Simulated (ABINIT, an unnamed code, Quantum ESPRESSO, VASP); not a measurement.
# BaSn (Cmcm, 4 atoms in the cell) computed with different codes at matched settings

Self-consistent single point.

```
CELL_PARAMETERS angstrom
      2.68307    -6.36291     0.00000
      2.68307     6.36291     0.00000
      0.00000     0.00000     4.71514
ATOMIC_POSITIONS crystal
  Ba 0.13558 0.86442 0.25000
  Ba 0.86442 0.13558 0.75000
  Sn 0.42794 0.57206 0.25000
  Sn 0.57206 0.42794 0.75000
```

Shared settings, as the unnamed code writes them: kpoints.mp_grid.grid = 2 2 2; scf.occupations.method = fermi_dirac; scf.occupations.width = 0.05 eV. Potentials and cutoffs stand in the table.

```json
[
 {"code": "unnamed code", "model": "PBEsol, PAW files made with PBE", "pressure (GPa)": "-1.93", "largest force (eV/Å)": "0.659", "gap on the mesh (eV)": "0.244", "cutoff": "default"},
 {"code": "ABINIT", "model": "PBEsol, norm-conserving pseudopotentials (PseudoDojo nc-sr-04 PBEsol standard)", "pressure (GPa)": "-1.94", "largest force (eV/Å)": "0.656", "gap on the mesh (eV)": "0.244", "cutoff": "36 Ha"},
 {"code": "Quantum ESPRESSO", "model": "PBEsol, GBRV 1.5 ultrasoft (PBESOL) pseudopotentials", "pressure (GPa)": "-1.93", "largest force (eV/Å)": "0.665", "gap on the mesh (eV)": "0.244", "cutoff": "40 Ry"},
 {"code": "VASP", "model": "PBEsol, VASP's PBE PAW potentials (set 64)", "pressure (GPa)": "-1.85", "largest force (eV/Å)": "0.673", "gap on the mesh (eV)": "–", "cutoff": "300 eV"}
]
```

Size of the force on each atom (eV/Å): Sizes of forces hide their directions.

| code | Ba1 | Ba2 | Sn3 | Sn4 |
|---|---|---|---|---|
| unnamed code | 0.063 | 0.063 | 0.659 | 0.659 |
| ABINIT | 0.063 | 0.063 | 0.656 | 0.656 |
| Quantum ESPRESSO | 0.057 | 0.057 | 0.665 | 0.665 |
| VASP | 0.041 | 0.041 | 0.673 | 0.673 |

A dash marks a value that a program does not give, or that is left out as unsure.

No gap is tabulated for VASP: it is not read from that output, or partly filled or unconverged empty levels leave it unsure.

Gaps are read on the mesh.

The spread over the programs that give each value: pressure within 0.09 GPa; largest force within 0.017 eV/Å; gap on the mesh within 0.000 eV.

The unnamed code's pressure is given at a fixed set of plane waves, as the other plane-wave codes print theirs.

On the base mesh (5 5 5) the same programs gave: ABINIT pressure -1.52 GPa; Quantum ESPRESSO pressure -1.52 GPa; the unnamed code pressure -1.52 GPa; VASP pressure -1.45 GPa.

The 2 2 2 mesh is too coarse for this crystal. On the 5 5 5 mesh BaSn is a metal, and the largest force is only 0.05 to 0.06 eV/Å, so the gap and the large forces on Sn in the tables are artefacts of the coarse mesh. The tables compare the programs at equal settings only.

VASP's run is marked for a possible Pulay error in its stress at this cutoff; no cutoff test was made.

The starting cell comes from a database of computed structures (which also holds hypothetical and non-ambient phases and stackings), without a prior relaxation at this level.

Left out of this page: GPAW, FLEUR and SIESTA (not drawn, or without a comparable value); CP2K (on another mesh).

Keys are those of the unnamed code.
